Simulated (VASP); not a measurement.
```yaml
crystal:
  lattice:
    - [0.00000, 2.51710, 2.51710]
    - [2.51710, 0.00000, 2.51710]
    - [2.51710, 2.51710, 0.00000]
  atoms:
    - { symbol: Hf, position: [0.00000, 0.00000, 0.00000] }
    - { symbol: O, position: [0.25000, 0.25000, 0.25000] }
    - { symbol: O, position: [0.75000, 0.75000, 0.75000] }
```

These are r2SCAN meta-GGA, VASP's PBE PAW potentials (set 64) (plane waves; VASP 6.6.1) values and carry that method's errors. Run with 600 eV cut-off, 10×10×10 Γ-centred mesh, Gaussian smearing of 0.050 eV, potentials Hf_pv O.

Stress in GPa, positive for a compressed cell; the cube axes lie along x, y and z, and the ions stay on their sites.

| strain | σxx | σyy | σzz |
|---|---|---|---|
| none | -0.40 | -0.40 | -0.40 |
| εxx = +0.5 %, εyy = +0.5 % | -3.95 | -3.95 | -1.44 |
| εxx = -0.5 %, εyy = -0.5 % | 3.30 | 3.30 | 0.71 |
| εxx = +1.0 %, εyy = +1.0 % | -7.32 | -7.32 | -2.38 |
| εxx = -1.0 %, εyy = -1.0 % | 7.17 | 7.17 | 1.90 |
| εxx = +1.5 %, εyy = +1.5 % | -10.55 | -10.55 | -3.26 |
| εxx = -1.5 %, εyy = -1.5 % | 11.22 | 11.22 | 3.19 |
| εxx = +2.0 %, εyy = +2.0 % | -13.69 | -13.69 | -4.12 |
| εxx = -2.0 %, εyy = -2.0 % | 15.44 | 15.44 | 4.57 |

Q: Fit C11 and C12 to these rows, and predict the stress for εxx = +3.0 %, εyy = +3.0 %.

A: Least squares on Δσ_i = −C11 ε_i − C12 (ε_j + ε_k) over all components shown gives C11 = 619 GPa and C12 = 108 GPa, and so σxx, σyy, σzz = -22.21, -22.21, -6.88 GPa. The run gave -19.41, -19.41, -5.51 GPa; the difference holds the non-linear terms and numerical noise.

Left out are shears, moved atoms, failed runs and, from the fit, strains over 2.5 %.

The compound is HfO2 in the fluorite structure, the high-temperature cubic form, which is unstable at 0 K; the monoclinic form is the stable one.
